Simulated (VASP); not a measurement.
SiO2 (space group P3_121): the band gap from VASP (plane waves, PAW) at several levels of theory. Gaps are without spin-orbit coupling. Each level names its cell: its own relaxed one, PBE's, or the starting one. A gap is the smallest over the k-mesh and a band path; hybrids may have named points in place of the path, and GW has the mesh alone.

```csv
level,band gap (eV)
PBEsol (own cell),5.71
r2SCAN (own cell),6.59
```

The cell of the PBEsol (own cell) run:

```cif
data_O6Si3
_chemical_formula_sum 'Si3 O6'
_space_group_name_H-M_alt 'P 1'
_space_group_IT_number 1
_cell_length_a 4.94025
_cell_length_b 4.94025
_cell_length_c 5.45688
_cell_angle_alpha 90.000
_cell_angle_beta 90.000
_cell_angle_gamma 120.000
loop_
_space_group_symop_operation_xyz
  'x, y, z'
loop_
_atom_site_label
_atom_site_type_symbol
_atom_site_fract_x
_atom_site_fract_y
_atom_site_fract_z
_atom_site_occupancy
Si1 Si 0.53110 0.53110 0.00000 1
Si2 Si 0.46890 0.00000 0.33333 1
Si3 Si 0.00000 0.46890 0.66667 1
O1 O 0.26917 0.41270 0.78458 1
O2 O 0.58730 0.85647 0.11792 1
O3 O 0.14353 0.73083 0.45125 1
O4 O 0.41270 0.26917 0.21542 1
O5 O 0.85647 0.58730 0.88208 1
O6 O 0.73083 0.14353 0.54875 1
```

Only levels that ran to the end are used. Left out are those held back, those with too coarse a band path, GW runs whose mesh misses a band edge, hybrids' fits of cells that aren't cubic and levels without matching references; a question may draw on a part of the rest.

The structure comes from a computed database's SiO2 entry (P3_121); how it stands against other phases isn't given here.
